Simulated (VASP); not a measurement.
# Mg2Au (P1) in VASP: notebook, part 2 of 2

VASP 6.6.1. The steps go on from the part before.

## Step 3: Single point, PBE

INCAR reads:

```
SYSTEM = Mg2Au
PREC = Accurate ; ENCUT = 520
EDIFF = 1E-7 ; ISMEAR = -1
SIGMA = 0.1 ; LREAL = .FALSE.
LASPH = .TRUE. ; NELM = 100
ALGO = Normal ; ISIF = 2
LWAVE = .FALSE. ; LCHARG = .TRUE.
GGA = PE ; LELF = .TRUE.
LVHAR = .TRUE. ; NBANDS = 42
```

KPOINTS reads:

```
regular mesh
0
G
  3 3 2
  0 0 0
```

POSCAR reads:

```
Mg2Au
1.0
    6.2366700000     -0.0555080000     -0.0158040000
   -0.0410360000      4.5932450000     -0.0166830000
   -0.0213410000     -0.0304720000      8.3154060000
Mg Au
8 4
Direct
    0.8423739527      0.2253800667      0.0569168714
    0.6774284242      0.7827736244      0.5749323715
    0.3411846478      0.2368830044      0.4516342319
    0.2394629472      0.8173821493      0.9558729735
    0.5028065596      0.3102094185      0.7906298957
    0.0382413173      0.7415304394      0.2957234221
    0.9580017030      0.3020496339      0.6909035293
    0.5403689719      0.7631567317      0.2384169498
    0.2846292885      0.2575316395      0.1393972443
    0.2447632957      0.7123229269      0.6074232482
    0.7689939078      0.2310577476      0.3753127528
    0.7381620289      0.7342403319      0.9065973741
```

Potentials or basis: VASP PAW PBE potentials, release 64 (Mg, Au).

Started as:

```
$ cat potpaw_PBE.64/Mg/POTCAR potpaw_PBE.64/Au/POTCAR > POTCAR
$ mpirun -np 1 vasp_std > vasp.out
```

OUTCAR:

```text
SYSTEM = Mg2Au
   PREC = Accurate
   ENCUT = 520
   EDIFF = 1E-7
   ISMEAR = -1
   LREAL = .FALSE.
   LASPH = .TRUE.
   NELM = 100
   ISIF = 2
   GGA = PE

 ion  position               nearest neighbor table
   1  0.842  0.225  0.057-  12 2.64  11 2.69  12 2.75   9 2.84   5 3.09   7 3.15   8 3.20   6 3.24
                             4 3.24   6 3.30   8 3.47   9 3.55
   2  0.677  0.783  0.575-  11 2.71  10 2.73  12 2.79   8 2.92   7 3.00   5 3.02   7 3.08  11 3.08
                             3 3.16   5 3.21   6 3.25   3 3.39  10 3.57
   3  0.341  0.237  0.452-  10 2.61   9 2.62  11 2.75  10 2.80   5 3.00   8 3.08   7 3.13   2 3.16
                             6 3.19   8 3.24   6 3.29   2 3.39  11 3.62
   4  0.239  0.817  0.956-   9 2.54  10 2.93   8 3.01   9 3.02   5 3.11   6 3.12  12 3.17  12 3.17
                             5 3.18   1 3.24   7 3.61   7 3.64
   5  0.503  0.310  0.791-  12 2.60  10 2.91   7 2.96   3 3.00   2 3.02   1 3.09   4 3.11   4 3.18
                            12 3.20   2 3.21   9 3.22   7 3.49  10 3.49
   6  0.038  0.742  0.296-  10 2.89  11 2.90  11 2.94   9 3.02   9 3.10   4 3.12   8 3.14   8 3.17
                             3 3.19   1 3.24   2 3.25   3 3.29   1 3.30
   7  0.958  0.302  0.691-  10 2.67  11 2.89   5 2.96   2 3.00  12 3.02   2 3.08   3 3.13   1 3.15
                            10 3.34  12 3.44   5 3.49   4 3.61   4 3.64
   8  0.540  0.763  0.238-  11 2.79   9 2.91   9 2.92   2 2.92   4 3.01  12 3.03  11 3.07   3 3.08
                             6 3.14   6 3.17   1 3.20   3 3.24   1 3.47  10 3.59
   9  0.285  0.258  0.139-   4 2.54   3 2.62   1 2.84   8 2.91   8 2.92   6 3.02   4 3.02   6 3.10
                             5 3.22   1 3.55  11 3.60
  10  0.245  0.712  0.607-   3 2.61   7 2.67   2 2.73   3 2.80   6 2.89   5 2.91   4 2.93   7 3.34
                             5 3.49   2 3.57   8 3.59
  11  0.769  0.231  0.375-   1 2.69   2 2.71   3 2.75   8 2.79   7 2.89   6 2.90   6 2.94   8 3.07
                             2 3.08   9 3.60   3 3.62
  12  0.738  0.734  0.907-   5 2.60   1 2.64   1 2.75   2 2.79   7 3.02   8 3.03   4 3.17   4 3.17
                             5 3.20   7 3.44

  LATTYP: Found a triclinic cell.
 ALAT       =     4.5934585996
 B/A-ratio  =     1.7005839144
 C/A-ratio  =     1.8102893576
 COS(alpha) =     0.0002308224
 COS(beta)  =     0.0072732566
 COS(gamma) =     0.6022639885

[... 173 lines left out ...]
   NGX = 23   NGY = 17   NGZ = 31

 number of electron      60.0000000 magnetization

 Free energy of the ion-electron system (eV)
  ---------------------------------------------------
  ext. energy  EPLUGINS =         0.00000000
  ---------------------------------------------------
  free energy    TOTEN  =       -30.39145799 eV

  energy without entropy =      -30.26179081  energy(sigma->0) =      -30.32662440

 E-fermi :   4.9338     XC(G=0):  -9.8338

 val. band max:        4.9272866990   @ k =  -0.3333   0.3333  -0.0000
 cond. band min:       5.0278769084   @ k =   0.3333   0.3333  -0.0000
 fundamental gap:      0.1005902094
 Fermi energy:         4.9337857308

 k-point     1 :       0.0000    0.0000    0.0000
  band No.  band energies     occupation
      1      -3.2651      2.00000
      2      -1.3069      2.00000
      3      -1.2474      2.00000
      4      -0.9327      2.00000
      5      -0.4475      2.00000
      6      -0.3117      2.00000
[... 439 lines left out ...]
     41       9.8458      0.00000
     42      10.0896      0.00000

------------------------ aborting loop because EDIFF is reached ----------------------------------------

  FORCE on cell =-STRESS in cart. coord.  units (eV):
  Direction    XX          YY          ZZ          XY          YZ          ZX
  --------------------------------------------------------------------------------------
  -------------------------------------------------------------------------------------
  Total        0.0813164     -0.2285637      3.6722304      1.5884600      1.5580416      1.1114968
  in kB        0.5469861     -1.5374649     24.7017589     10.6849932     10.4803794      7.4766350
  external PRESSURE =       7.9037600 kB  Pullay stress =       0.0000000 kB

 VOLUME and BASIS-vectors are now :
 -----------------------------------------------------------------------------
  energy-cutoff  :      520.00
  volume of cell :      238.18
      direct lattice vectors                 reciprocal lattice vectors
     6.236670000 -0.055508000 -0.015804000     0.160355798  0.001434131  0.000416799
    -0.041036000  4.593245000 -0.016683000     0.001939900  0.217731255  0.000802860
    -0.021341000 -0.030472000  8.315406000     0.000308659  0.000439555  0.120261113

 POSITION                                       TOTAL-FORCE (eV/Angst)
 -----------------------------------------------------------------------------------
      5.24315      0.98673      0.45621         0.111736      0.485463      0.235191
      4.18051      3.54035      4.75703         0.309352     -0.215352      0.083931
      2.10850      1.05536      3.74618        -0.176617     -0.161894      0.048740
      1.43951      3.71202      7.93105        -0.347865     -1.052737     -0.851241
      3.10624      1.37287      6.56129        -0.793443     -0.675008      0.265057
      0.20176      3.39490      2.44609        -0.043379     -0.083616      0.135484
      5.94760      1.31316      5.72496         0.449322     -0.435795      0.206974
      3.33370      3.46811      1.96126         0.114175     -0.375704     -0.528793
      1.76160      1.16286      1.15035        -0.052313      0.752958     -0.205620
      1.48431      3.23978      5.03522        -0.062499      0.875625      0.383461
      4.77847      1.00718      3.10487         0.110467      0.500352      0.412019
      4.55419      3.30395      7.51481         0.381064      0.385710     -0.185204
 -----------------------------------------------------------------------------------
    total drift:                                0.000204     -0.000615     -0.000060

  FREE ENERGIE OF THE ION-ELECTRON SYSTEM (eV)
  ---------------------------------------------------
  free  energy   TOTEN  =       -30.3914579902 eV

  energy  without entropy=      -30.2617908118  energy(sigma->0) =      -30.32662440
```

OSZICAR:

```text
N       E                     dE             d eps       ncg     rms          rms(c)
DAV:   1     0.254148764743E+03    0.25415E+03   -0.24635E+04   840   0.122E+03
DAV:   2    -0.200823007109E+02   -0.27423E+03   -0.25091E+03   942   0.210E+02
DAV:   3    -0.326210099294E+02   -0.12539E+02   -0.12322E+02   992   0.403E+01
DAV:   4    -0.327470438688E+02   -0.12603E+00   -0.12585E+00   936   0.441E+00
DAV:   5    -0.327484210720E+02   -0.13772E-02   -0.13769E-02   966   0.516E-01    0.107E+01
DAV:   6    -0.306151267653E+02    0.21333E+01   -0.11125E+01   878   0.185E+01    0.407E+00
DAV:   7    -0.304690998411E+02    0.14603E+00   -0.45080E-01   884   0.333E+00    0.225E+00
DAV:   8    -0.303934471448E+02    0.75653E-01   -0.10094E-01   912   0.125E+00    0.370E-01
DAV:   9    -0.303916088568E+02    0.18383E-02   -0.86710E-03   942   0.509E-01    0.256E-01
DAV:  10    -0.303914854787E+02    0.12338E-03   -0.79497E-04   934   0.124E-01    0.387E-02
DAV:  11    -0.303914578725E+02    0.27606E-04   -0.92553E-05   964   0.472E-02    0.114E-02
DAV:  12    -0.303914580140E+02   -0.14149E-06   -0.87155E-06   918   0.128E-02    0.342E-03
DAV:  13    -0.303914579902E+02    0.23737E-07   -0.47155E-07   950   0.370E-03
   1 F= -.30391458E+02 E0= -.30326624E+02  d E =-.129667E+00
```

It took 55 s on 1 thread of Intel Xeon 6975P-C (Granite Rapids), shared host; peak memory 0.35 GiB.

What came out:

```yaml
Free_energy: -30.3915 eV
Pressure: 0.8 GPa
Largest_force: 1.398 eV/Å
Band_gap_on_the_k_mesh: zero (bands 30 and 31 overlap by 1.81 eV)
```

Forces on the atoms (eV/Å):
```
Mg   0.112  0.485  0.235
Mg   0.309 -0.215  0.084
Mg  -0.177 -0.162  0.049
Mg  -0.348 -1.053 -0.851
Mg  -0.793 -0.675  0.265
Mg  -0.043 -0.084  0.135
Mg   0.449 -0.436  0.207
Mg   0.114 -0.376 -0.529
Au  -0.052  0.753 -0.206
Au  -0.062  0.876  0.383
Au   0.110  0.500  0.412
Au   0.381  0.386 -0.185
```

Caveat: the k points lie up to 0.46 Å⁻¹ apart, too coarse for converged energies and pressures of a metal; spin-orbit coupling is left out, which moves the levels of the heavy elements; forces of over 1 eV/Å act on the atoms, so gaps and moduli don't describe the material at rest.

## Step 4: Single point, PBE

INCAR reads:

```
ALGO = Normal
EDIFF = 1E-6
ENCUT = 520
GGA = PE
ISIF = 2
ISMEAR = -1
LASPH = True
LCHARG = False
LREAL = False
LWAVE = False
NBANDS = 42
NELM = 100
PREC = Accurate
SIGMA = 0.1
```

KPOINTS reads:

```
k-points
0
Gamma
  3 3 2
```

POSCAR reads:

```
Mg2Au
1.0
    6.2366700000     -0.0555080000     -0.0158040000
   -0.0410360000      4.5932450000     -0.0166830000
   -0.0213410000     -0.0304720000      8.3154060000
Mg Au
8 4
Direct
    0.8772551020      0.2211326820      0.0603147094
    0.6739260325      0.7620012395      0.5771887980
    0.3307364819      0.2399994428      0.4503386690
    0.2073518522      0.7659214781      0.9436634671
    0.4814439917      0.2556706571      0.8034580746
    0.0367235541      0.7384044010      0.3127091064
    0.9544609702      0.2708231519      0.6784874297
    0.5330919695      0.7643884176      0.2325219331
    0.2807506782      0.2659597828      0.1445764633
    0.2534373667      0.7098227504      0.6072787423
    0.7650706441      0.2375517814      0.3835321153
    0.7428385633      0.7354742228      0.9050214430
```

Started as:

```
$ cat potpaw_PBE.64/Mg/POTCAR potpaw_PBE.64/Au/POTCAR > POTCAR
$ mpirun -np 1 vasp_std > vasp.out
```

It took 51 s on 1 thread of Intel Xeon 6975P-C (Granite Rapids), shared host; peak memory 0.35 GiB.

It converged, with:

| Quantity | Value |
| --- | --- |
| Free energy | -30.7488 eV |
| Pressure | 0.1 GPa |
| Largest force | 1.142 eV/Å |
| Band gap on the k mesh | zero (bands 30 and 31 overlap by 1.85 eV) |

Forces in eV/Å, atoms in the order of the input:
```
Mg  -0.639  0.450  0.009
Mg   0.254 -0.200 -0.047
Mg   0.162 -0.422  0.198
Mg  -0.156 -0.262 -0.020
Mg  -0.078 -0.041  0.296
Mg  -0.097 -0.023 -0.115
Mg   0.441 -0.180  0.559
Mg   0.214 -0.208 -0.476
Au   0.312 -0.069 -0.826
Au  -0.420  0.831  0.661
Au  -0.034  0.194 -0.023
Au   0.042 -0.069 -0.216
```

Stress tensor (GPa, compression positive):
```
 0.62  0.46  0.55
 0.46 -1.81  0.63
 0.55  0.63  1.62
```

Levels at points of the mesh, in eV from the Fermi level:
```
           k point  band 28  band 29  band 30  band 31  band 32  band 33
(0.00, 0.00, 0.00)    -0.78    -0.44    -0.09     0.95     1.75     1.94
(0.00, 0.00, 0.50)    -1.60    -0.11     0.13     0.56     0.64     1.91
```

Caveat: the k points lie up to 0.46 Å⁻¹ apart, too coarse for converged energies and pressures of a metal; spin-orbit coupling is left out, which moves the levels of the heavy elements; forces of over 1 eV/Å act on the atoms, so gaps and moduli don't describe the material at rest.

## Step 5: Molecular dynamics, PBE

INCAR reads:

```
SYSTEM = Mg2Au
PREC = Accurate ; ENCUT = 520
EDIFF = 1E-5 ; ISMEAR = -1
SIGMA = 0.1 ; LREAL = .FALSE.
LASPH = .TRUE. ; NELM = 100
ALGO = Fast ; ISIF = 2
LWAVE = .FALSE. ; LCHARG = .FALSE.
GGA = PE ; NBANDS = 42
IBRION = 0 ; NSW = 30
POTIM = 3.0 ; TEBEG = 900.0
TEEND = 900.0 ; ISYM = 0
NELMIN = 4 ; RANDOM_SEED = 563507 0 0
MDALGO = 3 ; LANGEVIN_GAMMA = 10 10
```

KPOINTS reads:

```
regular mesh
0
G
  3 3 2
  0 0 0
```

POSCAR reads:

```
Mg2Au
1.0
    6.2366700000     -0.0555080000     -0.0158040000
   -0.0410360000      4.5932450000     -0.0166830000
   -0.0213410000     -0.0304720000      8.3154060000
Mg Au
8 4
Direct
    0.8180840000      0.2582290000      0.0704090000
    0.7195430000      0.7556430000      0.5737770000
    0.3201820000      0.2475930000      0.4362290000
    0.2212030000      0.7388830000      0.9197240000
    0.4525070000      0.2856920000      0.7731430000
    0.0260190000      0.7619300000      0.2909110000
    0.9770520000      0.2728190000      0.7397780000
    0.5585400000      0.7493020000      0.2296420000
    0.2839170000      0.2518500000      0.1148920000
    0.2149380000      0.7458270000      0.6103950000
    0.8029000000      0.2302020000      0.3788720000
    0.7277200000      0.7350650000      0.9077340000
```

Started as:

```
$ cat potpaw_PBE.64/Mg/POTCAR potpaw_PBE.64/Au/POTCAR > POTCAR
$ mpirun -np 1 vasp_std > vasp.out
```

Run time: 12 min. Hardware: 1 thread of Intel Xeon 6975P-C (Granite Rapids), shared host; peak memory 0.47 GiB.

Step by step:
```csv
step,potential energy change (eV),largest force (eV/Å),pressure (GPa),volume (Å³),temperature (K)
1,0.0000,1.4421,-0.50,238.18,878
2,-0.0089,1.4396,-0.55,238.18,880
3,-0.0083,1.4246,-0.59,238.18,911
4,-0.0181,1.3198,-0.64,238.18,873
5,-0.0128,1.2000,-0.65,238.18,808
6,-0.0076,1.0536,-0.65,238.18,787
7,0.0196,1.0807,-0.61,238.18,720
8,0.0365,1.1019,-0.59,238.18,634
9,0.0593,1.0922,-0.55,238.18,599
10,0.0838,1.0536,-0.51,238.18,641
11,0.1132,1.0023,-0.45,238.18,664
12,0.1312,1.0273,-0.44,238.18,689
13,0.1658,1.0751,-0.40,238.18,682
14,0.2061,1.1749,-0.33,238.18,644
15,0.2618,1.4045,-0.24,238.18,623
16,0.3163,1.6506,-0.16,238.18,597
17,0.3725,1.9082,-0.07,238.18,594
18,0.4277,2.1354,0.03,238.18,598
19,0.4653,2.2967,0.12,238.18,577
20,0.4854,2.3780,0.19,238.18,538
21,0.4758,2.3707,0.24,238.18,526
22,0.4804,2.3887,0.31,238.18,508
23,0.4408,2.2827,0.33,238.18,469
24,0.4114,2.1634,0.37,238.18,500
25,0.3937,2.0078,0.44,238.18,565
26,0.3602,1.8052,0.48,238.18,570
27,0.3440,1.6090,0.56,238.18,527
28,0.3155,1.4061,0.58,238.18,510
29,0.2808,1.3421,0.61,238.18,546
30,0.2567,1.3436,0.64,238.18,580
```

Caveat: the k points lie up to 0.46 Å⁻¹ apart; spin-orbit coupling is left out, which moves the levels of the heavy elements.

## Step 6: Summary

```tsv
task	cell	gap on the mesh (eV)	pressure (GPa)	largest force (eV/Å)
single point	as given, atomic positions A	none	0.8	1.79
single point	as given, atomic positions B	none	0.8	1.40
single point	as given, atomic positions C	none	0.1	1.14
molecular dynamics	as given, atomic positions D	-	-	-
```

Alike in all rows: level PBE; potentials or basis VASP PAW PBE potentials, release 64 (Mg, Au); no spin polarisation; k mesh 3 × 3 × 2; cutoff (eV) 520; smearing fermi-dirac 0.1 eV.

Caveats: all runs use coarse meshes; spin-orbit coupling is left out, which moves the levels of the heavy elements; forces of over 1 eV/Å act on the atoms, so gaps and moduli don't describe the material at rest (at least some runs).

Total energies depend on the potentials used, so only differences within one code and one set of settings carry meaning.

The gap in the log of VASP goes by the Fermi energy; the results here count the filled bands.